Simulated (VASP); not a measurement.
Given:

```
CELL_PARAMETERS angstrom
      1.44487    -2.50259     0.00000
      1.44487     2.50259     0.00000
      0.00000     0.00000     4.58500
ATOMIC_POSITIONS crystal
  Ti 0.33333 0.66667 0.25000
  Ti 0.66667 0.33333 0.75000
```

Method: PBEsol GGA, VASP's PBE PAW potentials (set 64) (plane waves; VASP). Numerical set-up: 480 eV cut-off, 18×18×10 Γ-centred mesh, first-order Methfessel-Paxton smearing of 0.10 eV, potentials Ti_sv.

Each row applies one change to this cell, which was relaxed at other settings and keeps the small stress of the first row; at a fixed cut-off the stress holds a Pulay part, so it need not integrate to ΔE exactly. Stress is in GPa, positive when the cell is compressed.

| change | ΔE (meV/atom) | σxx | σyy | σzz | largest shear component, with its sign (GPa) | largest force (eV/Å) |
|---|---|---|---|---|---|---|
| none | 0.0 | 0.67 | 0.67 | 0.43 | 0.00 | 0.000 |
| biaxial strain of +0.5 % in the xy plane | -0.2 | -0.70 | -0.70 | -0.36 | 0.00 | 0.000 |
| biaxial strain of -0.5 % in the xy plane | 1.6 | 2.09 | 2.09 | 1.25 | 0.00 | 0.000 |
| biaxial strain of +1.0 % in the xy plane | 1.0 | -2.01 | -2.01 | -1.12 | 0.00 | 0.000 |
| biaxial strain of -1.0 % in the xy plane | 4.8 | 3.58 | 3.58 | 2.10 | 0.00 | 0.000 |
| biaxial strain of +1.5 % in the xy plane | 3.6 | -3.27 | -3.27 | -1.85 | 0.00 | 0.000 |
| biaxial strain of -1.5 % in the xy plane | 9.4 | 5.11 | 5.11 | 2.99 | 0.00 | 0.000 |
| biaxial strain of +2.0 % in the xy plane | 7.5 | -4.47 | -4.47 | -2.56 | 0.00 | 0.000 |
| biaxial strain of -2.0 % in the xy plane | 15.7 | 6.71 | 6.71 | 3.93 | 0.00 | 0.000 |
| biaxial strain of +2.5 % in the xy plane | 12.7 | -5.62 | -5.62 | -3.25 | 0.00 | 0.000 |
| biaxial strain of -2.5 % in the xy plane | 23.6 | 8.35 | 8.35 | 4.92 | 0.00 | 0.000 |
| biaxial strain of +3.0 % in the xy plane | 19.1 | -6.72 | -6.72 | -3.91 | 0.00 | 0.000 |
| biaxial strain of -3.0 % in the xy plane | 33.1 | 10.04 | 10.04 | 5.97 | 0.00 | 0.000 |

Failed runs are left out, and for metals the shear rows, which the mesh's noise covers.

The compound is Ti in the hcp structure.
